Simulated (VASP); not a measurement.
A periodic (110) film of InAs (zinc blende), modelled as strained bulk without vacuum, under uniaxial in-plane strain along [001]. The other in-plane axis is held at its unstrained length, normal axis and ions are relaxed with LDA. Gaps from mBJ in VASP (PAW), over mesh and path in the film cell's folded zone.

Unless said otherwise, spin-orbit coupling is left out, though it shifts the bands of the heavy elements here.

| strain (%) | gap (eV) |
|---|---|
| -1 | 0.738 |
| +1 | 0.703 |

Task: Take the line through the two rows and predict the gap at +2 %.

Result: The slope is -0.018 eV per cent, and the line, taken without rounding the slope, gives 0.69 eV at +2 %. The run gave 0.63 eV, -0.05 eV from the line, so the dependence isn't linear over this range; another valley or band may have taken over.

Runs of the series that failed, ran out of time, didn't relax or are held back are left out.

The compound is InAs in the zinc blende structure.
